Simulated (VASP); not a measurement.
Level of theory: PBEsol GGA, VASP's PBE PAW potentials (set 64) (plane waves; VASP).

VASP ran on this input.

POSCAR:
```
AlN
1
    1.5566497979    -2.6961965337     0.0000000000
    1.5566497979     2.6961965337     0.0000000000
    0.0000000000     0.0000000000     4.9837267432
Al N
2 2
Direct
  0.6666670000   0.3333330000   0.4823169592
  0.3333330000   0.6666670000  -0.0176830408
  0.6666670000   0.3333330000   0.8996830408
  0.3333330000   0.6666670000   0.3996830408
```

KPOINTS:
```
Automatic mesh
0
Gamma
9 9 5
0 0 0
```

INCAR:
```
! general
SYSTEM    =  AlN
PREC      =  Accurate
ENCUT     =  520   ! plane-wave cut-off (eV)
LREAL     =  F   ! projection in real space or not
LASPH     =  T

! electronic loop
EDIFF     =  1E-7
NELM      =  100
ALGO      =  Normal   ! blocked Davidson

! smearing
ISMEAR    =  0   ! Gaussian
SIGMA     =  0.01   ! width (eV)

! functional
GGA       =  PS   ! PBEsol

! ions
ISIF      =  2

! output
LWAVE     =  F
LCHARG    =  F

! other
LCALCPOL  =  T
DIPOL     =  0.123 0.137 0.151
```

POTCAR, in this order: Al N (PBE.64 set). Program: vasp_std.

The run wrote:

OUTCAR:
```
 ion  position               nearest neighbor table
   1  0.667  0.333  0.482-   4 1.84   4 1.84   4 1.84   3 2.08   2 3.07   2 3.07   2 3.07   2 3.07
                             2 3.07   2 3.07
   2  0.333  0.667  0.982-   3 1.84   3 1.84   3 1.84   4 2.08   1 3.07   1 3.07   1 3.07   1 3.07
                             1 3.07   1 3.07
   3  0.667  0.333  0.900-   2 1.84   2 1.84   2 1.84   1 2.08
   4  0.333  0.667  0.400-   1 1.84   1 1.84   1 1.84   2 2.08
  LATTYP: Found a hexagonal cell.
 ALAT       =     3.1132995907
 C/A-ratio  =     1.6007861107
 Subroutine PRICEL returns:
 Original cell was already a primitive cell.
 Subroutine GETGRP returns: Found 12 space group operations
The static configuration has the point symmetry C_3v.
 The point group associated with its full space group is C_6v.
The dynamic configuration has the point symmetry C_3v.
 Subroutine INISYM returns: Found 12 space group operations
 Subroutine IBZKPT returns following result:
 Found     36 irreducible k-points:

 Following reciprocal coordinates:
            Coordinates               Weight
  0.000000  0.000000  0.000000      1.000000
  0.111111 -0.000000  0.000000      6.000000
  0.222222 -0.000000  0.000000      6.000000
  0.333333 -0.000000  0.000000      6.000000
  0.444444 -0.000000  0.000000      6.000000
  0.111111  0.111111  0.000000      6.000000
  0.222222  0.111111  0.000000     12.000000
  0.333333  0.111111  0.000000     12.000000
  0.444444  0.111111  0.000000      6.000000
  0.222222  0.222222  0.000000      6.000000
  0.333333  0.222222  0.000000     12.000000
  0.333333  0.333333  0.000000      2.000000
  0.000000  0.000000  0.200000      2.000000
  0.111111 -0.000000  0.200000     12.000000
  0.222222 -0.000000  0.200000     12.000000
  0.333333 -0.000000  0.200000     12.000000
  0.444444 -0.000000  0.200000     12.000000
  0.111111  0.111111  0.200000     12.000000
...
```

### OSZICAR
```
       N       E                     dE             d eps       ncg     rms          rms(c)
DAV:   1     0.516851299552E+02    0.51685E+02   -0.76609E+03   864   0.120E+03
DAV:   2    -0.316947570650E+02   -0.83380E+02   -0.77617E+02  1308   0.223E+02
DAV:   3    -0.355608527777E+02   -0.38661E+01   -0.38500E+01  1132   0.519E+01
DAV:   4    -0.355920272332E+02   -0.31174E-01   -0.31167E-01   988   0.547E+00
DAV:   5    -0.355924841291E+02   -0.45690E-03   -0.45688E-03  1124   0.673E-01    0.119E+01
DAV:   6    -0.310991867769E+02    0.44933E+01   -0.15886E+01  1044   0.302E+01    0.433E+00
DAV:   7    -0.310727173012E+02    0.26469E-01   -0.62365E-01   948   0.610E+00    0.286E+00
DAV:   8    -0.310410236446E+02    0.31694E-01   -0.82163E-02  1004   0.293E+00    0.452E-01
DAV:   9    -0.310363573791E+02    0.46663E-02   -0.18763E-02  1104   0.101E+00    0.238E-01
DAV:  10    -0.310366453725E+02   -0.28799E-03   -0.11454E-03   968   0.273E-01    0.122E-01
DAV:  11    -0.310365953714E+02    0.50001E-04   -0.13039E-04  1100   0.999E-02    0.209E-02
DAV:  12    -0.310365960796E+02   -0.70821E-06   -0.31368E-06   996   0.179E-02    0.653E-03
DAV:  13    -0.310365957639E+02    0.31567E-06   -0.15361E-06  1020   0.981E-03    0.893E-04
DAV:  14    -0.310365957525E+02    0.11491E-07   -0.48357E-08   524   0.229E-03
   1 F= -.31036596E+02 E0= -.31036596E+02  d E =-.344726E-19
```

OUTCAR:
```
------------------------ aborting loop because EDIFF is reached ----------------------------------------
  FORCE on cell =-STRESS in cart. coord.  units (eV):
  Direction    XX          YY          ZZ          XY          YZ          ZX
  --------------------------------------------------------------------------------------
  Total        2.0795241      2.0795241     -2.5795340      0.0000000      0.0000000      0.0000000
  in kB       79.6430443     79.6430439    -98.7927686      0.0000000      0.0000000      0.0000000
  external PRESSURE =      20.1644399 kB  Pullay stress =       0.0000000 kB
  volume of cell :       41.83
      direct lattice vectors                 reciprocal lattice vectors
     1.556649798 -2.696196534  0.000000000     0.321202624 -0.185446422  0.000000000
     1.556649798  2.696196534  0.000000000     0.321202624  0.185446422  0.000000000
     0.000000000  0.000000000  4.983726743     0.000000000  0.000000000  0.200653056
 POSITION                                       TOTAL-FORCE (eV/Angst)
 -----------------------------------------------------------------------------------
      1.55665     -0.89873      2.40374        -0.000000     -0.000000      1.275542
      1.55665      0.89873      4.89560        -0.000000     -0.000000      1.275542
      1.55665     -0.89873      4.48377         0.000000      0.000000     -1.275542
      1.55665      0.89873      1.99191         0.000000     -0.000000     -1.275542
 -----------------------------------------------------------------------------------
    total drift:                                0.000000      0.000920      0.000302
  FREE ENERGIE OF THE ION-ELECTRON SYSTEM (eV)
  ---------------------------------------------------
  free  energy   TOTEN  =       -31.0365957525 eV

  energy  without entropy=      -31.0365957525  energy(sigma->0) =      -31.03659575

            Ionic dipole moment: p[ion]=(    -6.47566    -0.60395     2.36594 ) |e| Angst

 Total electronic dipole moment: p[elc]=(    -0.00000     0.00001    -1.91923 ) |e| Angst
```
(Selected blocks of OUTCAR.)

The compound is AlN in the wurtzite structure. It was relaxed first.
